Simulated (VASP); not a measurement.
All values below come from PBE GGA, VASP's PBE PAW potentials (set 64) (plane waves; VASP 6.6.1).

Input for VASP

### INCAR
```
ALGO  =  Normal
EDIFF  =  1E-7
ENCUT  =  480
GGA  =  PE
ISIF  =  2
ISMEAR  =  0
LASPH  =  .True.
LCHARG  =  .False.
LMAXMIX  =  4
LREAL  =  .False.
LWAVE  =  .False.
NELM  =  100
PREC  =  Accurate
SIGMA  =  0.05
SYSTEM  =  Te
```

**POSCAR**
```
Te
1
    2.2664896697    -3.9256749470     0.0000000000
    2.2664896697     3.9256749470     0.0000000000
    0.0000000000     0.0000000000     5.9454442499
Te
3
Direct
  0.0000000000   0.2671591244   0.6666670000
  0.7073675490   0.7583142022   0.0000000000
  0.2671591244   0.0000000000   0.3333330000
```

### KPOINTS
```
Automatic mesh
0
gamma
 6 6 4
0 0 0
```

POTCAR, in this order: Te (PBE.64 set). Program: vasp_std.

Question: What will the output report for the number of irreducible k-points (NKPTS), number of bands (NBANDS), largest plane-wave count, number of space-group operations, FFT grid (NGX, NGY, NGZ)?

Answer: 
```
Item                                           Value
--------------------------------------  ------------
number of irreducible k-points (NKPTS)            76
number of bands (NBANDS)                          13
largest plane-wave count                        2542
number of space-group operations                   1
FFT grid (NGX, NGY, NGZ)                32 × 32 × 42
```

The compound is Te in the trig structure. This cell was strained or had an atom moved on purpose.
